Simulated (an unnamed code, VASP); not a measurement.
**W (W wire along [100], 5 atoms a period): VASP beside the unnamed code**

One calculation is typed for both programs; each brings its own data sets. How far apart do they land? Of the first pair: The structure shown is the start of the unnamed-code relaxation below; VASP solves that cell, so the two are compared at the walk's first step.

Calculated with the unnamed code; plane waves, with VASP 6.6.1 beside it; PBE.

## (1) Set-up

The cell holds 5 atoms: 5 W. Cell: a = 9.970 Å, b = 9.970 Å, c = 3.170 Å, α = 90.0°, β = 90.0°, γ = 90.0°. Vacuum lies along a and b. The structure's axis is c.

## (2) the unnamed code: relaxation, PBE

The unnamed code runs on its PAW soft_1 files.

The two programs are compared at the cell with which this relaxation starts, whose forces are those of its first step.

File input.yaml:

```yaml
crystal:
  lattice:
    - [9.97, 0.0, 0.0]
    - [0.0, 9.97, 0.0]
    - [0.0, 0.0, 3.17]
  atoms:
    - { symbol: W, position: [0.5, 0.5, 0.0] }
    - { symbol: W, position: [0.341023069, 0.341023069, 0.5] }
    - { symbol: W, position: [0.341023069, 0.658976931, 0.5] }
    - { symbol: W, position: [0.658976931, 0.341023069, 0.5] }
    - { symbol: W, position: [0.658976931, 0.658976931, 0.5] }
kpoints:
  mp_grid: { grid: [1, 1, 26] }
scf:
  occupations: { method: fermi_dirac, width: 0.05 }
hamiltonian:
  xc: pbe
  pseudopotentials: { kind: paw, paw: { folder: soft_1 } }
relax:
  cell: { fix: [a, b, alpha, beta, gamma] }
  max_steps: 45
  f_tol: 0.03
```

Started as:

```
dft run input.yaml --threads 4 --pin off --max-ram 16384MiB --backend cpu --events-out ev --progress --plain --runs-dir out
```

Numbers of over 12 decimals in the logs are rounded to 6 here.

The program printed:

```text
Engine: dft, x86_64-unknown-linux-gnu
Pseudopotentials: kind: paw
Pseudopotential: W, paw, valence charge 14, recommended cutoff 420 eV (normal), soft_1/W.paw
Functional definition: PBE
  parameter kappa = 0.804
  parameter beta = 0.066725
  exchange = pbe_x(kappa = kappa, mu = beta*pi^2/3)
  correlation = pbe_c(beta = beta)
Crystal: 5 atoms, lattice volume = 315.101 Å³
Basis set: ecut = 420 eV, 6191 PW (Γ), exchange–correlation on 144×144×48 points (8 copies of the dense FFT grid, shifted against one another)
Bands: 42, of which v1, the nominal top of the filled ones, is band 35 counted from 1 (34 counted from 0)
Symmetry: 16 space group operations
Space group: P4/mmm (ITA 123), of the structure as read, at distance tolerance 6.8e-5 Å
k-points: 14 of 26
Non-local potential: W, projectors of the file, l = 0: 3, l = 1: 2, l = 2: 2, l = 3: 1
PAW form: soft (Blöchl's): semilocal exchange-correlation on the pseudo side does not see the compensation charge
PAW one-centre angular grid: W, 590 points (default); XC on 64 Gauss nodes
Initial density: superposition of atomic densities (neutral atoms: chi_scale 0, normalization atom)
Initial wavefunctions: pseudopotential atomic-orbital guess
Functional: x = pbe(κ = 0.804, μ = 0.219515), c = pbe(β = 0.066725)
SCF iter   1: F=—  HF=-51916.456809 eV  |F-HF|=—  |Δ(HF+E_count)|=         —  Δρ=4.47e-2  dr2=3.25e1  ethr=3.10e-3  ⟨swp⟩=7.6  Hψ=2479  notcnv=0
preconditioner: auto → LDOS  [metal: Δε(μ)=0.028 eV  Ē_g=3.482 eV  σ=0.050 eV  W_gap=0.14  n_scr=46 (ndim 8)  ℏωp=11.5 eV  f_vac=0.470  D(μ)=7.53/eV (n_scr^D=46)  β→1.0]
SCF iter   2: F=—  HF=-51914.303501 eV  |F-HF|=—  |Δ(HF+E_count)|=    2.15e0  Δρ=4.11e-2  dr2=3.21e1  ethr=3.10e-3  ⟨swp⟩=4.8  Hψ=1777  notcnv=0
SCF iter   3: F=—  HF=-51911.595272 eV  |F-HF|=—  |Δ(HF+E_count)|=    2.71e0  Δρ=1.14e-2  dr2=1.49e0  ethr=3.10e-3  ⟨swp⟩=4.1  Hψ=1500  notcnv=0
SCF iter   4: F=—  HF=-51911.434889 eV  |F-HF|=—  |Δ(HF+E_count)|=   1.60e-1  Δρ=3.38e-3  dr2=9.45e-2  ethr=2.13e-3  ⟨swp⟩=2.1  Hψ=817  notcnv=0
SCF iter   5: F=—  HF=-51911.442583 eV  |F-HF|=—  |Δ(HF+E_count)|=   7.69e-3  Δρ=1.22e-3  dr2=1.76e-2  ethr=1.35e-4  ⟨swp⟩=2.9  Hψ=952  notcnv=0
SCF iter   6: F=—  HF=-51911.441707 eV  |F-HF|=—  |Δ(HF+E_count)|=   8.76e-4  Δρ=3.98e-4  dr2=1.57e-3  ethr=2.51e-5  ⟨swp⟩=2.0  Hψ=774  notcnv=0
SCF iter   7: F=—  HF=-51911.441849 eV  |F-HF|=—  |Δ(HF+E_count)|=   1.42e-4  Δρ=1.03e-4  dr2=4.56e-5  ethr=2.25e-6  ⟨swp⟩=2.0  Hψ=796  notcnv=0
SCF iter   8: F=—  HF=-51911.442068 eV  |F-HF|=—  |Δ(HF+E_count)|=   2.19e-4  Δρ=3.34e-5  dr2=5.78e-6  ethr=6.51e-8  ⟨swp⟩=2.6  Hψ=838  notcnv=0
SCF iter   9: F=—  HF=-51911.442069 eV  |F-HF|=—  |Δ(HF+E_count)|=   1.11e-6  Δρ=9.26e-6  dr2=1.03e-6  ethr=8.26e-9  ⟨swp⟩=2.1  Hψ=839  notcnv=0
SCF iter  10: F=-51911.442069 eV  HF=-51911.442069 eV  |F-HF|=4.18e-9  |Δ(HF+E_count)|=   4.06e-8  Δρ=2.51e-6  dr2=6.54e-8  ethr=1.43e-10  ⟨swp⟩=4.2  Hψ=2494  notcnv=0
SCF 1 converged in 10 iterations: F = -51911.442069 eV  dr2 = 6.54e-8
  greatest PAW one-centre occupation: 0.999 electrons in one spin orbital (limit 2), on the W atom at site 0 (counted from 0), in its partial waves of l = 0
relax step   1: F+E_penalty+E_count = -51911.44206890 eV  Δ(F+E_penalty+E_count) = +0.000e0 eV  max|allowed force component| = 2.985e0 eV/Å  Δτ_max = 0.0000 Å  P = -9.876 GPa  Ω = 315.101 Å³  fix = [a, b, alpha, beta, gamma]  reactions: a -9.662, b -9.662 GPa  (10 SCF iters, dr2 threshold 1.00e-7 eV, accepted)
[...]
relax step   6: F+E_penalty+E_count = -51914.77801876 eV  Δ(F+E_penalty+E_count) = -3.839e-2 eV  max|allowed force component| = 1.012e-1 eV/Å  Δτ_max = 0.0400 Å  P = +0.344 GPa  Ω = 339.580 Å³  energy of the carried Pulay correction = -2.564e-3 eV  fix = [a, b, alpha, beta, gamma]  reactions: a +0.264, b +0.264 GPa  (7 SCF iters, dr2 threshold 5.00e-7 eV, accepted)
[...]
relax step   7: F+E_penalty+E_count = -51914.78291171 eV  Δ(F+E_penalty+E_count) = -4.893e-3 eV  max|allowed force component| = 4.506e-2 eV/Å  Δτ_max = 0.0088 Å  P = +0.141 GPa  Ω = 343.874 Å³  energy of the carried Pulay correction = -2.995e-3 eV  fix = [a, b, alpha, beta, gamma]  reactions: a +0.126, b +0.126 GPa  (6 SCF iters, dr2 threshold 5.00e-7 eV, accepted)
[...]
relax step   8: F+E_penalty+E_count = -51914.78336084 eV  Δ(F+E_penalty+E_count) = -4.491e-4 eV  max|allowed force component| = 2.393e-3 eV/Å  Δτ_max = 0.0013 Å  P = +0.010 GPa  Ω = 345.205 Å³  energy of the carried Pulay correction = -3.127e-3 eV  fix = [a, b, alpha, beta, gamma]  reactions: a +0.011, b +0.011 GPa  (6 SCF iters, dr2 threshold 1.27e-7 eV, accepted)
[...]
relax step   9: F+E_penalty+E_count = -51914.78811518 eV  Δ(F+E_penalty+E_count) = -4.754e-3 eV  max|allowed force component| = 3.002e-3 eV/Å  Δτ_max = 0.0000 Å  P = +0.015 GPa  Ω = 345.205 Å³  fix = [a, b, alpha, beta, gamma]  reactions: a +0.014, b +0.014 GPa  stress off target by 1.57e-2 GPa on what of the cell is left free  SCF on the basis re-selected at this cell (its energy is not comparable with the rows above)  (8 SCF iters)
basis re-selected at this cell: Δ(F+E_penalty+E_count) = -4.754e-3 eV, ΔP = +0.005 GPa vs the last step (what re-selecting the basis moved, of the pressure what is left beyond the Pulay correction that the steps carried, after the strain that the cell walked since its last selection, with what the two solves' SCF thresholds leave and, on support functions, any second-order correction that the steps lacked; it is no m [...]
SCF converged after 8 iterations
Free energy (F): -51914.788115 eV
Harris-Foulkes:  -51914.788115 eV  (|F-HF|=2.18e-11)
Internal energy: -51914.709467 eV  (E = F + TS)
E sigma→0 (E₀):  -51914.748791 eV
Entropy (-TS):   -0.078648 eV (-15.730 meV/atom)
Fermi energy:    2.573416 eV
--- Per-component energies (eV) ---
  E_band       = -1767.677582
  E_kinetic    = 2109.222228
  E_local      = -20712.307491  (includes V_loc(G=0)·N_el)
  E_nonlocal   = -118.321744
  E_hartree    = 9455.331393
  E_xc         = -1327.174233
  E_vxc        = -1141.109841  (∫ρ·V_xc dr)
  E_paw        = -42891.511423  (= ΣΔE_a)
  E_vpaw       = -815.824125  (= ΣTr[D̂ρ^β])
  E_aug_tail   = 0.000772  (compensation charges beyond the density's cutoff)
  E_ewald      = 1570.051031
  E_smearing   = -0.078648  (= −TS)
  E_closure    = -0.000000  (closes the sum)
  Σ components = -51914.788115   (vs F -51914.788115, Δ=0.00e0)
--- Forces (eV/Å), atoms counted from 1 ---
  atom   1  W     -0.00000000     0.00000000     0.00000000
  atom   2  W      0.00300154     0.00300154     0.00000000
  atom   3  W      0.00300154    -0.00300154     0.00000000
  atom   4  W     -0.00300154     0.00300154     0.00000000
  atom   5  W     -0.00300154    -0.00300154     0.00000000
  max |Σ_I F_I| component: 1.73e-18 eV/Å
--- Stress (GPa, compression-positive) ---
        0.014063       0.000000       0.000000
        0.000000       0.014063       0.000000
        0.000000       0.000000       0.015669
  P = ⅓ Tr σ = 0.0146 GPa (0.146 kbar)
--- Relaxed structure (8 steps of the walk, 8 accepted, 1 SCFs on fresh bases) ---
  F+E_penalty+E_count = -51914.78811518 eV   max|allowed force component| = 3.002e-3 eV/Å   (the final SCF, on the basis selected at the relaxed cell)
  cell:  # Å, volume = 345.2055 Å³
    - [9.97, 0.0, 0.0]
    - [0.0, 9.97, 0.0]
    - [0.0, 0.0, 3.472861]
  atoms:
    - { symbol: W, position: [0.5, 0.5, 0.0] }
    - { symbol: W, position: [0.368897, 0.368897, 0.500000] }
    - { symbol: W, position: [0.368897, 0.631103, 0.500000] }
    - { symbol: W, position: [0.631103, 0.368897, 0.500000] }
    - { symbol: W, position: [0.631103, 0.631103, 0.500000] }
```

Wall time 40 s (4 threads of Intel Xeon Platinum 8259CL at 2.50GHz (Skylake/Cascade Lake), shared host); peak memory 0.81 GiB.

## (3) VASP: single point, PBE, start cell, pair 1

The same cell, functional, mesh and smearing now go to VASP, with its own data sets.

Lines of VASP's logs that name or quote its potential files are left out.

File INCAR:

```
SYSTEM = W
PREC = Accurate
ENCUT = 520
EDIFF = 1E-06
NELM = 120
ISMEAR = -1
SIGMA = 0.05
LREAL = .FALSE.
ALGO = Normal
GGA = PE
NBANDS = 21
LASPH = .TRUE.
LORBIT = 11
LWAVE = .FALSE.
LCHARG = .FALSE.
ISIF = 2
GGA_COMPAT = .FALSE.
KPAR = 2
```

File POSCAR:

```
W
1.0
    9.9700000000      0.0000000000      0.0000000000
    0.0000000000      9.9700000000      0.0000000000
    0.0000000000      0.0000000000      3.1700000000
W
5
Direct
    0.5000000000      0.5000000000      0.0000000000
    0.3410230692      0.3410230692      0.5000000000
    0.3410230692      0.6589769308      0.5000000000
    0.6589769308      0.3410230692      0.5000000000
    0.6589769308      0.6589769308      0.5000000000
```

File KPOINTS:

```
Automatic mesh
0
Gamma
1 1 26
0 0 0
```

Potentials, in the order of the species: W (PBE family, release 64).

Started as:

```
mpirun -np 2 vasp_std
```

The program printed:

```text
[banner, memory and clock lines left out]
running    2 mpi-ranks, on    1 nodes
 distrk:  each k-point on    1 cores,    2 groups
 distr:  one band on    1 cores,    1 groups

 POSCAR found type information on POSCAR W
 POSCAR found :  1 types and       5 ions
 LDA part: xc-table for (Slater+PW92), standard interpolation
 POSCAR, INCAR and KPOINTS ok, starting setup
 FFT: planning ... GRIDC
 FFT: planning ... GRID_SOFT
 FFT: planning ... GRID
 WAVECAR not read
 entering main loop
       N       E                     dE             d eps       ncg     rms          rms(c)
DAV:   1     0.111018835080E+03    0.11102E+03   -0.98115E+03   588   0.106E+03
DAV:   2    -0.286870129959E+02   -0.13971E+03   -0.13044E+03   900   0.176E+02
DAV:   3    -0.507163562317E+02   -0.22029E+02   -0.20937E+02   839   0.669E+01
DAV:   4    -0.524211692208E+02   -0.17048E+01   -0.16063E+01  1043   0.168E+01
DAV:   5    -0.525138815842E+02   -0.92712E-01   -0.89611E-01   936   0.333E+00    0.261E+01
DAV:   6    -0.483818122587E+02    0.41321E+01   -0.42001E+01   952   0.234E+01    0.142E+01
DAV:   7    -0.472227043898E+02    0.11591E+01   -0.16579E+01   993   0.149E+01    0.551E+00
DAV:   8    -0.466521082821E+02    0.57060E+00   -0.50670E+00   983   0.826E+00    0.113E+00
DAV:   9    -0.466571419612E+02   -0.50337E-02   -0.37607E-01   979   0.257E+00    0.947E-01
DAV:  10    -0.466465006683E+02    0.10641E-01   -0.59357E-02   974   0.964E-01    0.325E-01
DAV:  11    -0.466479296867E+02   -0.14290E-02   -0.14739E-02   984   0.473E-01    0.117E-01
DAV:  12    -0.466497603742E+02   -0.18307E-02   -0.16378E-03   902   0.191E-01    0.560E-02
DAV:  13    -0.466514456217E+02   -0.16852E-02   -0.20099E-03   848   0.217E-01    0.573E-02
DAV:  14    -0.466518179890E+02   -0.37237E-03   -0.68034E-04   915   0.117E-01    0.148E-02
DAV:  15    -0.466520272013E+02   -0.20921E-03   -0.16224E-04   840   0.648E-02    0.155E-02
DAV:  16    -0.466520431582E+02   -0.15957E-04   -0.41862E-05   867   0.307E-02    0.318E-03
DAV:  17    -0.466520466128E+02   -0.34546E-05   -0.91099E-06   864   0.160E-02    0.244E-03
DAV:  18    -0.466520470324E+02   -0.41959E-06   -0.20808E-06   598   0.721E-03
   1 F= -.46652047E+02 E0= -.46597553E+02  d E =-.108988E+00
```

[end of part 1 of 2]

[Lines on the potential files, build, host, timing and source positions are cut from VASP's logs without a mark.]

[Logs are printed without paths, hosts, clocks, repeated set-up lines and the standing remarks that a program may print on its own settings, such as how far it seeks lower states.]

[Hosts, paths, dates, database ids (printed as entryN), source tags and the programs' standing remarks are cut or masked in the printed files.]

[VASP runs that did not converge can be left out without a line of their own.]
